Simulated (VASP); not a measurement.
An input for the unnamed code (written as the equivalent of a VASP run, and not itself run):

Unnamed-code input:
```yaml
crystal:
  lattice:
    - [0.0000000, 3.0353535, 3.0353535]
    - [3.0353535, 0.0000000, 3.0353535]
    - [3.0353535, 3.0353535, 0.0000000]
  atoms:
    - { symbol: Cu, position: [0.9835275, -0.0164725, 0.0164725] }
    - { symbol: I, position: [0.2500000, 0.2500000, 0.2500000] }
kpoints:
  mp_grid: { grid: [8, 8, 8] }
hamiltonian:
  xc: pbe
  pseudopotentials: { kind: paw }
scf:
  occupations: { method: gaussian, width: 0.05 }
  max_iter: 100
output: { forces: true, stress: true, eigenvalues: true }
```

Problem. Write the VASP files for the same calculation (PBE).

Solution. This is not unique; one that fits is 
File POSCAR:
```
CuI
1
    0.0000000000     3.0353534981     3.0353534981
    3.0353534981     0.0000000000     3.0353534981
    3.0353534981     3.0353534981    -0.0000000000
Cu I
1 1
Direct
  0.9835274540  -0.0164725460   0.0164725460
  0.2500000000   0.2500000000   0.2500000000
```

**KPOINTS**
```
Automatic mesh
0
Gamma
8 8 8
0 0 0
```

**INCAR**
```
ISIF  =  2
SYSTEM  =  CuI
LASPH  =  .TRUE.   ! aspherical one-centre terms
LCHARG  =  .FALSE.
EDIFF  =  1E-7
LREAL  =  .FALSE.
ALGO  =  Normal   ! blocked Davidson
GGA  =  PE
LWAVE  =  .FALSE.
PREC  =  Accurate
ENCUT  =  480   ! plane-wave cut-off (eV)
LMAXMIX  =  4
NELM  =  100   ! most electronic steps
ISMEAR  =  0
SIGMA  =  0.05
```

POTCAR, in this order: Cu I (PBE.64 set). Program: vasp_std.

What does not carry over: each code has its own PAW files, so the cut-off isn't converted (ENCUT is set for VASP's; basis.ecutwfc is left out, and the unnamed code then takes the one that its files recommend); the unnamed code stops its SCF on the density residual and VASP on the energy change (EDIFF).

The compound is CuI in the zinc blende structure. This cell was strained or had an atom moved on purpose.
